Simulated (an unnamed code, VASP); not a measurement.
# C ((5,2) C nanotube): VASP beside the unnamed code

Aim: how closely do two programs agree when they are given the same cell, functional and k mesh? Of the first pair: The structure shown is the start of the unnamed-code relaxation below; VASP solves that cell, so the two are compared at the walk's first step.

Method: plane waves, with VASP 6.6.1 beside it; PBE, in the unnamed code.

## Step 1: Starting point

The cell holds 52 atoms: 52 C. Cell: a = 11.689 Å, b = 11.685 Å, c = 8.868 Å, α = 90.0°, β = 90.0°, γ = 90.0°. Vacuum lies along a and b. The structure's axis is c.

## Step 2: unnamed code: relaxation, PBE

The unnamed code runs on its default PAW (the set named soft_2) files.

The two programs are compared at the cell with which this relaxation starts, whose forces are those of its first step.

The input, input.yaml:

```yaml
crystal:
  lattice:
    - [11.689, 0.0, 0.0]
    - [0.0, 11.685, 0.0]
    - [0.0, 0.0, 8.8678971577]
  atoms:
    - { symbol: C, position: [0.395438616, 0.318829861, 0.0] }
    - { symbol: C, position: [0.709139186, 0.500006968, 0.0] }
    - { symbol: C, position: [0.314826766, 0.402784416, 0.038461538] }
    - { symbol: C, position: [0.508426438, 0.709042606, 0.038461538] }
    - { symbol: C, position: [0.58965954, 0.311000346, 0.076923077] }
    - { symbol: C, position: [0.618806963, 0.672179558, 0.076923077] }
    - { symbol: C, position: [0.332815039, 0.625685436, 0.115384615] }
    - { symbol: C, position: [0.474797189, 0.292327007, 0.115384615] }
    - { symbol: C, position: [0.425845636, 0.695617325, 0.153846154] }
    - { symbol: C, position: [0.706430959, 0.466448078, 0.153846154] }
    - { symbol: C, position: [0.301634525, 0.433758345, 0.192307692] }
    - { symbol: C, position: [0.656544305, 0.361278191, 0.192307692] }
    - { symbol: C, position: [0.296948805, 0.550073075, 0.230769231] }
    - { symbol: C, position: [0.644877489, 0.650886345, 0.230769231] }
    - { symbol: C, position: [0.441820822, 0.299061485, 0.269230769] }
    - { symbol: C, position: [0.70306214, 0.550073075, 0.269230769] }
    - { symbol: C, position: [0.343466641, 0.361278191, 0.307692308] }
    - { symbol: C, position: [0.458173357, 0.704984369, 0.307692308] }
    - { symbol: C, position: [0.57416531, 0.695617325, 0.346153846] }
    - { symbol: C, position: [0.632271123, 0.337955502, 0.346153846] }
    - { symbol: C, position: [0.307606756, 0.582008462, 0.384615385] }
    - { symbol: C, position: [0.525213756, 0.292327007, 0.384615385] }
    - { symbol: C, position: [0.381203983, 0.672179558, 0.423076923] }
    - { symbol: C, position: [0.70846103, 0.516841001, 0.423076923] }
    - { symbol: C, position: [0.323247732, 0.388193883, 0.461538462] }
    - { symbol: C, position: [0.685184179, 0.402784416, 0.461538462] }
    - { symbol: C, position: [0.29087176, 0.500006968, 0.5] }
    - { symbol: C, position: [0.604572329, 0.681184076, 0.5] }
    - { symbol: C, position: [0.491584507, 0.290971331, 0.538461538] }
    - { symbol: C, position: [0.685184179, 0.597229521, 0.538461538] }
    - { symbol: C, position: [0.381203983, 0.327834379, 0.576923077] }
    - { symbol: C, position: [0.410351406, 0.689013591, 0.576923077] }
    - { symbol: C, position: [0.525213756, 0.70768693, 0.615384615] }
    - { symbol: C, position: [0.667195906, 0.374328501, 0.615384615] }
    - { symbol: C, position: [0.293579986, 0.533565859, 0.653846154] }
    - { symbol: C, position: [0.57416531, 0.304396612, 0.653846154] }
    - { symbol: C, position: [0.343466641, 0.638735745, 0.692307692] }
    - { symbol: C, position: [0.698376421, 0.566255592, 0.692307692] }
    - { symbol: C, position: [0.355133457, 0.349127592, 0.730769231] }
    - { symbol: C, position: [0.70306214, 0.449940862, 0.730769231] }
    - { symbol: C, position: [0.296948805, 0.449940862, 0.769230769] }
    - { symbol: C, position: [0.558190124, 0.700952452, 0.769230769] }
    - { symbol: C, position: [0.541837589, 0.295029568, 0.807692308] }
    - { symbol: C, position: [0.656544305, 0.638735745, 0.807692308] }
    - { symbol: C, position: [0.367739823, 0.662058435, 0.846153846] }
    - { symbol: C, position: [0.425845636, 0.304396612, 0.846153846] }
    - { symbol: C, position: [0.474797189, 0.70768693, 0.884615385] }
    - { symbol: C, position: [0.69240419, 0.418005475, 0.884615385] }
    - { symbol: C, position: [0.291549916, 0.483172936, 0.923076923] }
    - { symbol: C, position: [0.618806963, 0.327834379, 0.923076923] }
    - { symbol: C, position: [0.314826766, 0.597229521, 0.961538462] }
    - { symbol: C, position: [0.676763214, 0.611820054, 0.961538462] }
kpoints:
  mp_grid: { grid: [1, 1, 10] }
scf:
  occupations: { method: fermi_dirac, width: 0.05 }
hamiltonian:
  xc: pbe
relax:
  cell: { fix: [a, b, alpha, beta, gamma] }
  max_steps: 60
```

Launch:

```sh
$ dft run input.yaml --threads 4 --pin off --max-ram 16384MiB --backend cpu --events-out ev --progress --plain --runs-dir out
```

Numbers of over 12 decimals in the logs are rounded to 6 here.

Log:

```text
Engine: dft, x86_64-unknown-linux-gnu
Pseudopotentials: kind: paw
Pseudopotential: C, paw, valence charge 4, recommended cutoff 420 eV (normal), C.paw
Functional definition: PBE
  parameter kappa = 0.804
  parameter beta = 0.066725
  exchange = pbe_x(kappa = kappa, mu = beta*pi^2/3)
  correlation = pbe_c(beta = beta)
Crystal: 52 atoms, lattice volume = 1211.230 Å³
Basis set: ecut = 420 eV, 23757 PW (Γ), exchange–correlation on 160×160×120 points (8 copies of the dense FFT grid, shifted against one another)
Bands: 156, of which v1, the nominal top of the filled ones, is band 104 counted from 1 (103 counted from 0)
Symmetry: 2 space group operations
Space group: P21 (ITA 4), of the structure as read, at distance tolerance 1.1e-4 Å
k-points: 6 of 10 (time reversal used)
Non-local potential: C, projectors of the file, l = 0: 2, l = 1: 2, l = 2: 1
PAW form: soft (Blöchl's): semilocal exchange-correlation on the pseudo side does not see the compensation charge
PAW one-centre angular grid: C, 110 points (default); XC on 64 Gauss nodes
Initial density: superposition of atomic densities (neutral atoms: chi_scale 0, normalization atom), corrected by the library's trained network
Initial wavefunctions: pseudopotential atomic-orbital guess
Functional: x = pbe(κ = 0.804, μ = 0.219515), c = pbe(β = 0.066725)
SCF iter   1: F=—  HF=-13030.796283 eV  |F-HF|=—  |Δ(HF+E_count)|=         —  Δρ=4.50e-3  dr2=1.41e-1  ethr=1.77e-3  ⟨swp⟩=8.7  Hψ=5350  notcnv=0  defer=210
preconditioner: auto → LDOS  [metal: Δε(μ)=0.093 eV  Ē_g=14.406 eV  σ=0.050 eV  W_gap=0.42  n_scr=160 (ndim 8)  ℏωp=15.4 eV  f_vac=0.595  D(μ)=5.41/eV (n_scr^D=18)  β→1.0]
SCF iter   2: F=—  HF=-13030.899558 eV  |F-HF|=—  |Δ(HF+E_count)|=   1.03e-1  Δρ=6.05e-4  dr2=5.15e-3  ethr=6.79e-5  ⟨swp⟩=3.0  Hψ=1816  notcnv=0  defer=252
SCF iter   3: F=—  HF=-13030.898660 eV  |F-HF|=—  |Δ(HF+E_count)|=   8.98e-4  Δρ=2.36e-4  dr2=1.12e-3  ethr=2.48e-6  ⟨swp⟩=2.0  Hψ=1310  notcnv=0  defer=252
SCF iter   4: F=—  HF=-13030.898395 eV  |F-HF|=—  |Δ(HF+E_count)|=   2.65e-4  Δρ=7.47e-5  dr2=1.04e-4  ethr=5.37e-7  ⟨swp⟩=2.0  Hψ=1121  notcnv=0  defer=252
SCF iter   5: F=—  HF=-13030.898367 eV  |F-HF|=—  |Δ(HF+E_count)|=   2.77e-5  Δρ=1.69e-5  dr2=4.00e-6  ethr=5.01e-8  ⟨swp⟩=2.0  Hψ=1271  notcnv=0  defer=252
SCF iter   6: F=—  HF=-13030.898050 eV  |F-HF|=—  |Δ(HF+E_count)|=   3.17e-4  Δρ=3.55e-6  dr2=2.16e-7  ethr=1.92e-9  ⟨swp⟩=2.0  Hψ=1312  notcnv=0  defer=252
SCF iter   7: F=-13030.898050 eV  HF=-13030.898050 eV  |F-HF|=2.74e-9  |Δ(HF+E_count)|=   6.54e-8  Δρ=4.77e-7  dr2=4.24e-9  ethr=4.81e-11  ⟨swp⟩=4.3  Hψ=2817  notcnv=0
SCF 1 converged in 7 iterations: F = -13030.898050 eV  dr2 = 4.24e-9
  greatest PAW one-centre occupation: 0.677 electrons in one spin orbital (limit 2), on the C atom at site 38 (counted from 0), in its partial waves of l = 0
relax step   1: F+E_penalty+E_count = -13030.89804991 eV  Δ(F+E_penalty+E_count) = +0.000e0 eV  max|allowed force component| = 5.927e-1 eV/Å  Δτ_max = 0.0000 Å  P = +4.274 GPa  Ω = 1211.230 Å³  fix = [a, b, alpha, beta, gamma]  reactions: a +4.979, b +4.979 GPa; gamma +0.000 GPa/rad  (7 SCF iters, dr2 threshold 1.00e-7 eV, accepted)
Crystal: 52 atoms, lattice volume = 1212.236 Å³
Basis set: ecut = 420 eV, 23797 PW (Γ), exchange–correlation on 160×160×120 points (8 copies of the dense FFT grid, shifted against one another)
Initial density: handed on by an earlier stage of this run
Initial wavefunctions: those handed on with the density
iter 1 solved again at ethr=5.55e-4 eV; its pass at ethr=3.10e-3 eV (dr2=1.15e0 eV) is discarded
SCF iter   1: F=—  HF=-13032.073304 eV  |F-HF|=—  |Δ(HF+E_count)|=         —  Δρ=1.01e-2  dr2=1.13e0  ethr=5.55e-4  ⟨swp⟩=5.0  Hψ=4161  notcnv=0
preconditioner: auto → LDOS  [metal: Δε(μ)=0.090 eV  Ē_g=13.812 eV  σ=0.050 eV  W_gap=0.39  n_scr=160 (ndim 8)  ℏωp=15.4 eV  f_vac=0.587  D(μ)=4.88/eV (n_scr^D=10)  β→1.0]
SCF iter   2: F=—  HF=-13032.169200 eV  |F-HF|=—  |Δ(HF+E_count)|=   9.59e-2  Δρ=6.52e-3  dr2=1.46e0  ethr=5.41e-4  ⟨swp⟩=4.2  Hψ=3394  notcnv=0  defer=184
SCF iter   3: F=—  HF=-13031.747345 eV  |F-HF|=—  |Δ(HF+E_count)|=   4.22e-1  Δρ=7.52e-4  dr2=3.46e-3  ethr=5.41e-4  ⟨swp⟩=3.0  Hψ=1288  notcnv=0  defer=224
SCF iter   4: F=—  HF=-13031.746138 eV  |F-HF|=—  |Δ(HF+E_count)|=   1.21e-3  Δρ=9.06e-5  dr2=4.87e-5  ethr=1.66e-6  ⟨swp⟩=2.0  Hψ=1492  notcnv=0  defer=245
SCF iter   5: F=-13031.746178 eV  HF=-13031.746179 eV  |F-HF|=2.05e-7  |Δ(HF+E_count)|=   4.07e-5  Δρ=1.45e-5  dr2=2.28e-6  ethr=2.50e-9  ⟨swp⟩=5.0  Hψ=3386  notcnv=0
SCF 2 converged in 5 iterations: F = -13031.746178 eV  dr2 = 2.28e-6
  greatest PAW one-centre occupation: 0.671 electrons in one spin orbital (limit 2), on the C atom at site 37 (counted from 0), in its partial waves of l = 0
[...]
SCF converged after 5 iterations
Free energy (F): -13031.890300 eV
Harris-Foulkes:  -13031.890300 eV  (|F-HF|=1.13e-10)
Internal energy: -13031.856265 eV  (E = F + TS)
E sigma→0 (E₀):  -13031.873282 eV
Entropy (-TS):   -0.034035 eV (-0.655 meV/atom)
Fermi energy:    -0.048277 eV
--- Per-component energies (eV) ---
  E_band       = -1917.536097
  E_kinetic    = 4710.004899
  E_local      = -43108.549165  (includes V_loc(G=0)·N_el)
  E_nonlocal   = 1415.882397
  E_hartree    = 19247.293123
  E_xc         = -2487.389496
  E_vxc        = -3078.992469  (∫ρ·V_xc dr)
  E_paw        = -5163.226154  (= ΣΔE_a)
  E_vpaw       = -350.466704  (= ΣTr[D̂ρ^β])
  E_aug_tail   = 0.000397  (compensation charges beyond the density's cutoff)
  E_ewald      = 12354.127733
  E_smearing   = -0.034035  (= −TS)
  E_closure    = -0.000000  (closes the sum)
  Σ components = -13031.890300   (vs F -13031.890300, Δ=0.00e0)
--- Forces (eV/Å), atoms counted from 1 ---
  atom   1  C      0.00119866    -0.00100342    -0.00093354
  atom   2  C      0.00086551    -0.00136636     0.00051714
  atom   3  C     -0.00118209     0.00097469     0.00071085
  atom   4  C     -0.00137867     0.00077405    -0.00076106
  atom   5  C      0.00138760     0.00015478    -0.00087241
  atom   6  C      0.00133014    -0.00057237     0.00100635
  atom   7  C     -0.00112570    -0.00097418    -0.00087152
  atom   8  C     -0.00144635    -0.00038741     0.00081659
  atom   9  C      0.00125624     0.00108334     0.00078482
  atom  10  C      0.00103923     0.00122574    -0.00053436
  atom  11  C     -0.00000853    -0.00146660    -0.00068983
  atom  12  C     -0.00092646    -0.00120930     0.00089129
  atom  13  C     -0.00022387     0.00147398     0.00064596
  atom  14  C     -0.00103260     0.00111455    -0.00103180
  atom  15  C      0.00128823    -0.00095580    -0.00086304
  atom  16  C      0.00115055    -0.00116627     0.00060021
  atom  17  C     -0.00121234     0.00078813     0.00094235
  atom  18  C     -0.00148092     0.00038099    -0.00077301
  atom  19  C      0.00144781    -0.00011634     0.00092598
  atom  20  C      0.00125384     0.00060750    -0.00084388
  atom  21  C     -0.00116600    -0.00111095    -0.00068335
  atom  22  C     -0.00131977    -0.00083757     0.00072589
  atom  23  C      0.00114343     0.00113126     0.00096040
  atom  24  C      0.00063763     0.00143874    -0.00054353
[...]
atom  45  C     -0.00125384    -0.00060750    -0.00084388
  atom  46  C     -0.00144781     0.00011634     0.00092598
  atom  47  C      0.00131977     0.00083757     0.00072589
  atom  48  C      0.00116600     0.00111095    -0.00068335
  atom  49  C     -0.00063763    -0.00143874    -0.00054353
  atom  50  C     -0.00114343    -0.00113126     0.00096040
  atom  51  C      0.00038741     0.00141675     0.00078530
  atom  52  C     -0.00061791     0.00137303    -0.00091081
  max |Σ_I F_I| component: 1.95e-6 eV/Å
--- Stress (GPa, compression-positive) ---
        0.003458      -0.000241      -0.000000
       -0.000241       0.003378       0.000000
       -0.000000       0.000000      -0.023150
  P = ⅓ Tr σ = -0.0054 GPa (-0.054 kbar)
--- Relaxed structure (5 steps of the walk, 5 accepted, 1 SCFs on fresh bases) ---
  F+E_penalty+E_count = -13031.89029971 eV   max|allowed force component| = 1.481e-3 eV/Å   (the final SCF, on the basis selected at the relaxed cell)
  cell:  # Å, volume = 1213.7870 Å³
    - [11.689, 0, 0]
    - [0, 11.685, 0]
    - [0, 0, 8.886616]
  atoms:
    - { symbol: C, position: [0.392741, 0.314255, -0.000378586] }
    - { symbol: C, position: [0.714415, 0.500036, 0.000378601] }
    - { symbol: C, position: [0.310150, 0.400289, 0.038841] }
    - { symbol: C, position: [0.508689, 0.714321, 0.038083] }
    - { symbol: C, position: [0.591881, 0.306182, 0.076542] }
    - { symbol: C, position: [0.621790, 0.676561, 0.077302] }
    - { symbol: C, position: [0.328606, 0.628906, 0.115008] }
    - { symbol: C, position: [0.474188, 0.287062, 0.115763] }
    - { symbol: C, position: [0.423937, 0.700551, 0.154227] }
    - { symbol: C, position: [0.711630, 0.465543, 0.153466] }
    - { symbol: C, position: [0.296595, 0.432122, 0.191927] }
    - { symbol: C, position: [0.660529, 0.357777, 0.192685] }
    - { symbol: C, position: [0.291803, 0.551301, 0.231149] }
    - { symbol: C, position: [0.648585, 0.654672, 0.230393] }
    - { symbol: C, position: [0.440295, 0.293982, 0.268850] }
    - { symbol: C, position: [0.708179, 0.551363, 0.269611] }
    - { symbol: C, position: [0.339514, 0.357727, 0.308069] }
    - { symbol: C, position: [0.457162, 0.710174, 0.307313] }
    - { symbol: C, position: [0.576010, 0.700578, 0.346535] }
    - { symbol: C, position: [0.635578, 0.333804, 0.345776] }
    - { symbol: C, position: [0.302755, 0.584121, 0.384235] }
    - { symbol: C, position: [0.525878, 0.287070, 0.384995] }
    - { symbol: C, position: [0.378163, 0.676519, 0.423454] }
    - { symbol: C, position: [0.713724, 0.517205, 0.422698] }
[...]
- { symbol: C, position: [0.364422, 0.666196, 0.845776] }
    - { symbol: C, position: [0.423990, 0.299422, 0.846535] }
    - { symbol: C, position: [0.474122, 0.712930, 0.884995] }
    - { symbol: C, position: [0.697245, 0.415879, 0.884235] }
    - { symbol: C, position: [0.286276, 0.482795, 0.922698] }
    - { symbol: C, position: [0.621837, 0.323481, 0.923454] }
    - { symbol: C, position: [0.310117, 0.599661, 0.961919] }
    - { symbol: C, position: [0.681267, 0.614608, 0.961159] }
```

Run time: 1.7 min. Hardware: 4 threads of Intel Xeon Platinum 8488C (Sapphire Rapids), shared host; peak memory 3.6 GiB.

In the SCF lines HF is the Harris–Foulkes energy and dr2 the Hartree energy of the density residual, in eV; the loop may stop once dr2 is under the threshold and the program's other checks hold. Hψ counts applications of the Hamiltonian.

(Part 1 of 2 ends here.)

[Lines on the potential files, build, host, timing and source positions are cut from VASP's logs without a mark.]

[Logs are printed without paths, hosts, clocks, repeated set-up lines and the standing remarks that a program may print on its own settings, such as how far it seeks lower states.]

[Hosts, paths, dates, database ids (printed as entryN), source tags and the programs' standing remarks are cut or masked in the printed files.]

[VASP runs that did not converge can be left out without a line of their own.]
